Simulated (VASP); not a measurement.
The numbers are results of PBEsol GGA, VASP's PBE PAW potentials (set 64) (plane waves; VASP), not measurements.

VASP input:

KPOINTS:
```
Automatic mesh
0
Gamma
6 6 4
0 0 0
```

INCAR:
```
SYSTEM = Ge
PREC = Accurate; ENCUT = 500; LREAL = .False.
LASPH = .True.
EDIFF = 1E-6; NELM = 100; ALGO = Normal
LMAXMIX = 4
ISMEAR = 0; SIGMA = 0.05
GGA = PS
IBRION = 2; NSW = 30; ISIF = 3
EDIFFG = -0.01
LWAVE = .False.; LCHARG = .False.
LATTICE_CONSTRAINTS = .FALSE. .FALSE. .TRUE.
```

**POSCAR**
```
Ge
1
    4.1121131105     0.0000000000     0.0000000000
    0.0000000000     4.1121131105     0.0000000000
    0.0000000000     0.0000000000     5.5167379602
Ge
4
Direct
  0.0000000000   0.0000000000   1.0000000000
  0.5000000000   0.0000000000   0.2500000000
  0.5000000000   0.5000000000   0.5000000000
  1.0000000000   0.5000000000   0.7500000000
```

POTCAR, in this order: Ge_d (PBE.64 set). Program: vasp_std.

The run wrote:

File OSZICAR:
```
       N       E                     dE             d eps       ncg     rms          rms(c)
DAV:   1     0.482731667300E+03    0.48273E+03   -0.28288E+04  2220   0.453E+03
DAV:   2     0.621229747068E+02   -0.42061E+03   -0.41409E+03  1980   0.841E+02
DAV:   3    -0.159418424054E+02   -0.78065E+02   -0.77481E+02  2243   0.214E+02
DAV:   4    -0.198776647019E+02   -0.39358E+01   -0.39279E+01  2226   0.575E+01
DAV:   5    -0.199635205621E+02   -0.85856E-01   -0.85839E-01  2318   0.940E+00    0.444E+00
DAV:   6    -0.197794151100E+02    0.18411E+00   -0.99519E-02  2468   0.314E+00    0.254E+00
DAV:   7    -0.196828727168E+02    0.96542E-01   -0.14250E-01  2117   0.301E+00    0.201E-01
DAV:   8    -0.196852172294E+02   -0.23445E-02   -0.18092E-02  2288   0.161E+00    0.961E-02
DAV:   9    -0.196855876374E+02   -0.37041E-03   -0.40011E-04  2556   0.137E-01    0.360E-02
DAV:  10    -0.196856477805E+02   -0.60143E-04   -0.10640E-04  2443   0.118E-01    0.704E-03
DAV:  11    -0.196856510388E+02   -0.32582E-05   -0.63152E-06  1843   0.190E-02    0.184E-03
DAV:  12    -0.196856513535E+02   -0.31473E-06   -0.45318E-07  1481   0.730E-03
   1 F= -.19685651E+02 E0= -.19685498E+02  d E =-.196857E+02
       N       E                     dE             d eps       ncg     rms          rms(c)
DAV:   1    -0.196973226269E+02   -0.11672E-01   -0.18240E-01  2476   0.590E+00    0.663E-01
DAV:   2    -0.196898007368E+02    0.75219E-02   -0.20751E-02  2363   0.241E+00    0.366E-01
DAV:   3    -0.196865241907E+02    0.32765E-02   -0.60697E-03  2692   0.119E+00    0.713E-02
DAV:   4    -0.196864371977E+02    0.86993E-04   -0.13024E-03  2204   0.479E-01    0.302E-02
DAV:   5    -0.196864299686E+02    0.72291E-05   -0.51210E-05  2764   0.788E-02    0.123E-02
DAV:   6    -0.196864294232E+02    0.54539E-06   -0.88158E-06  2088   0.423E-02
   2 F= -.19686429E+02 E0= -.19686227E+02  d E =-.778070E-03
       N       E                     dE             d eps       ncg     rms          rms(c)
DAV:   1    -0.196953924675E+02   -0.89625E-02   -0.14983E-01  2477   0.533E+00    0.602E-01
DAV:   2    -0.196892017294E+02    0.61907E-02   -0.17076E-02  2361   0.219E+00    0.332E-01
DAV:   3    -0.196865042448E+02    0.26975E-02   -0.49926E-03  2672   0.108E+00    0.647E-02
DAV:   4    -0.196864321929E+02    0.72052E-04   -0.10720E-03  2184   0.435E-01    0.274E-02
DAV:   5    -0.196864260526E+02    0.61404E-05   -0.42233E-05  2736   0.717E-02    0.111E-02
DAV:   6    -0.196864255103E+02    0.54226E-06   -0.71120E-06  1979   0.379E-02
   3 F= -.19686426E+02 E0= -.19686171E+02  d E =-.774157E-03
       N       E                     dE             d eps       ncg     rms          rms(c)
DAV:   1    -0.196871989538E+02   -0.77290E-03   -0.11792E-02  2485   0.149E+00    0.169E-01
DAV:   2    -0.196867098085E+02    0.48915E-03   -0.13367E-03  2338   0.618E-01    0.933E-02
DAV:   3    -0.196864980194E+02    0.21179E-03   -0.39099E-04  2671   0.304E-01    0.183E-02
DAV:   4    -0.196864944332E+02    0.35861E-05   -0.85532E-05  2181   0.123E-01    0.774E-03
DAV:   5    -0.196864946139E+02   -0.18064E-06   -0.28447E-06  1786   0.204E-02
   4 F= -.19686495E+02 E0= -.19686255E+02  d E =-.843260E-03
```

OUTCAR:
```
------------------------ aborting loop because EDIFF is reached ----------------------------------------
  FORCE on cell =-STRESS in cart. coord.  units (eV):
  Direction    XX          YY          ZZ          XY          YZ          ZX
  --------------------------------------------------------------------------------------
  Total       -1.4369317     -1.4369317     -0.0090189      0.0000000      0.0000000      0.0000000
  in kB      -24.5287056    -24.5287056     -0.1539536      0.0000000      0.0000000      0.0000000
  external PRESSURE =     -16.4037883 kB  Pullay stress =       0.0000000 kB
  volume of cell :       93.86
      direct lattice vectors                 reciprocal lattice vectors
     4.112113111  0.000000000  0.000000000     0.243183972  0.000000000  0.000000000
     0.000000000  4.112113111  0.000000000     0.000000000  0.243183972  0.000000000
     0.000000000  0.000000000  5.550625968     0.000000000  0.000000000  0.180159860
 POSITION                                       TOTAL-FORCE (eV/Angst)
 -----------------------------------------------------------------------------------
      0.00000      0.00000      0.00000        -0.000000     -0.000000      0.000000
      2.05606      0.00000      1.38766         0.000000     -0.000000     -0.000000
      2.05606      2.05606      2.77531        -0.000000      0.000000      0.000000
      0.00000      2.05606      4.16297         0.000000      0.000000     -0.000000
 -----------------------------------------------------------------------------------
    total drift:                                0.000000      0.000000     -0.000000
  FREE ENERGIE OF THE ION-ELECTRON SYSTEM (eV)
  ---------------------------------------------------
  free  energy   TOTEN  =       -19.6864946139 eV

  energy  without entropy=      -19.6860162403  energy(sigma->0) =      -19.68625543

 reached required accuracy - stopping structural energy minimisation
```
(Selected blocks of OUTCAR.)

CONTCAR:
```
Ge
   1.00000000000000
     4.1121131105000002    0.0000000000000000    0.0000000000000000
     0.0000000000000000    4.1121131105000002    0.0000000000000000
     0.0000000000000000    0.0000000000000000    5.5506259684822643
  Ge
     4
Direct
     0.0000000000000000    0.0000000000000000    0.0000000000000000
     0.5000000000000000    0.0000000000000000    0.2500000000000000
     0.5000000000000000    0.5000000000000000    0.5000000000000000
     0.0000000000000000    0.5000000000000000    0.7500000000000000
```

The compound is Ge in the diamond structure. This cell is a film held at a nominal in-plane strain of +2 % and +2 %. The 6 × 6 × 4 mesh is coarse for Ge, whose gap nearly closes at this level, and doesn't keep the cubic symmetry of diamond, so the true strain, the relaxed height and the stress are only rough. Symmetry was kept, so distortions that lower it aren't found.
